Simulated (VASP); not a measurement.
Consider the following.

```
CELL_PARAMETERS angstrom
     -1.80613     1.86794     4.09275
      1.92976    -1.86794     4.14879
      1.80613     1.86794    -4.09275
ATOMIC_POSITIONS crystal
  Al 0.50000 0.50000 0.00000
  Al 0.75004 0.24798 0.49793
  Al 0.24996 0.75202 0.50207
  V  0.00000 0.00000 0.00000
```

The numbers are results of PBEsol GGA, VASP's PBE PAW potentials (set 64) (plane waves; VASP), not measurements. Numerical set-up: 480 eV cut-off, 10×10×10 Γ-centred mesh, first-order Methfessel-Paxton smearing of 0.10 eV, potentials Al V_sv.

**Question.** Give the stress tensor in GPa (positive for a compressed cell).

**Answer.** 
```
 0.51   0.00  -3.25
 0.00   0.29   0.00
-3.25   0.00   0.52
```
The pressure is its mean diagonal, 0.44 GPa.

The structure comes from a computed database's Al3V entry (I4/mmm); how it stands against other phases isn't given here. This cell was strained or had an atom moved on purpose. Symmetry was kept, so distortions that lower it aren't found. The run is not spin-polarised, so no magnetic state was tried.
